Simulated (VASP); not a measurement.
The cell holds one MgTe (zinc blende) (110) slab, with vacuum along c, ions free to move until forces fall under 0.03 eV/Å, no reconstruction beyond this cell, dipole correction on. Ionisation potential and electron affinity count from the cell's own band edges, surface states included.

Input:

```
CELL_PARAMETERS angstrom
      6.50787     0.00000     0.00000
      0.00000     4.60176     0.00000
      0.00000     0.00000    33.61235
ATOMIC_POSITIONS crystal
  Mg 0.93890 0.00000 0.72323
  Mg 0.51471 0.50000 0.67531
  Mg 0.01128 0.00000 0.60116
  Mg 0.51162 0.50000 0.53579
  Mg 0.01162 0.00000 0.46421
  Mg 0.51128 0.50000 0.39884
  Mg 0.01471 0.00000 0.32469
  Mg 0.43890 0.50000 0.27677
  Te 0.26296 0.00000 0.66988
  Te 0.74020 0.50000 0.74576
  Te 0.26143 0.00000 0.53310
  Te 0.75891 0.50000 0.60460
  Te 0.25891 0.00000 0.39540
  Te 0.76143 0.50000 0.46690
  Te 0.24020 0.00000 0.25424
  Te 0.76296 0.50000 0.33012
```

Method: PBE GGA, VASP's PBE PAW potentials (set 64) (plane waves; VASP). Numerical set-up: 400 eV cut-off, 3×5×1 Γ-centred mesh, Gaussian smearing of 0.050 eV, potentials Mg Te.

Slab and bulk use different k-meshes, so the surface energy is good to a few per cent at best. Unless said otherwise, spin-orbit coupling is left out, though it shifts the bands of the heavy elements here.

**Question.** Predict its surface energy, ionisation potential, electron affinity, band gap (on the k-mesh).

**Answer.** 
```
Property                     Result
------------------------  ---------
surface energy            0.32 J/m²
ionisation potential        5.81 eV
electron affinity           3.40 eV
band gap (on the k-mesh)    2.41 eV
```

The cell is a thin slab with vacuum, built from MgTe (zinc blende, whereas wurtzite is the usual form): (110) face.
